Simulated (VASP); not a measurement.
A slab of WSe$_{2}$ (21 atoms) lies on a slab of Sb (16 atoms), which is strained to the upper slab's lattice; vacuum lies outside, and all atoms relax. 2 lateral placings were started. The work of adhesion counts from the two slabs relaxed apart in the same cell; bare or polar faces keep loose bonds or charge there, which raises it. Level of theory: PBE GGA with D3 dispersion (Becke-Johnson damping), VASP's PBE PAW potentials (set 64) (plane waves; VASP). Settings: PREC = Normal, LREAL = Auto, 350 eV cut-off, 3×3×1 Γ-centred mesh, first-order Methfessel-Paxton smearing of 0.10 eV, potentials Sb W Se.

The placing of lowest energy ends as:

```
W7Sb16Se14
1.0
    8.67806     0.00000     0.00000
   -4.33903     7.51542     0.00000
    0.00000     0.00000    26.50677
Sb W Se
16 7 14
Direct
  0.00000   0.00000   0.27722
  0.16683   0.33181   0.33513
  0.33223   0.16180   0.42012
  0.00000   0.00000   0.47794
  0.99790   0.49793   0.27857
  0.16498   0.83317   0.33513
  0.33333   0.66667   0.41478
  0.00894   0.50969   0.47509
  0.50003   0.00210   0.27857
  0.66667   0.33333   0.33683
  0.83820   0.17044   0.42012
  0.50075   0.99106   0.47509
  0.50207   0.49997   0.27857
  0.66819   0.83502   0.33513
  0.82956   0.66777   0.42012
  0.49031   0.49925   0.47509
  0.23725   0.04770   0.65772
  0.38113   0.47671   0.65768
  0.52329   0.90442   0.65768
  0.66667   0.33333   0.65905
  0.81045   0.76275   0.65772
  0.95230   0.18955   0.65772
  0.09558   0.61887   0.65768
  0.19045   0.23830   0.72125
  0.19106   0.23921   0.59386
  0.33333   0.66667   0.72122
  0.33333   0.66667   0.59344
  0.47450   0.09355   0.72164
  0.47684   0.09749   0.59519
  0.61905   0.52550   0.72164
  0.62064   0.52316   0.59519
  0.76170   0.95215   0.72125
  0.76079   0.95185   0.59386
  0.90645   0.38095   0.72164
  0.90251   0.37936   0.59519
  0.04785   0.80955   0.72125
  0.04815   0.80894   0.59386
```

Problem. Give the work of adhesion of this placing, and how much the placing matters.

Solution. 0.39 J/m²; the other placings bind by up to 0.00 J/m² less. So small a value at so large a distance marks a van der Waals contact.
```json
[
 {"placing": "1", "work of adhesion (J/m²)": "0.39", "distance between the slabs (Å)": "3.06"},
 {"placing": "2", "work of adhesion (J/m²)": "0.39", "distance between the slabs (Å)": "3.08"}
]
```

Runs of the series that failed, ran out of time, didn't relax or are held back are left out.
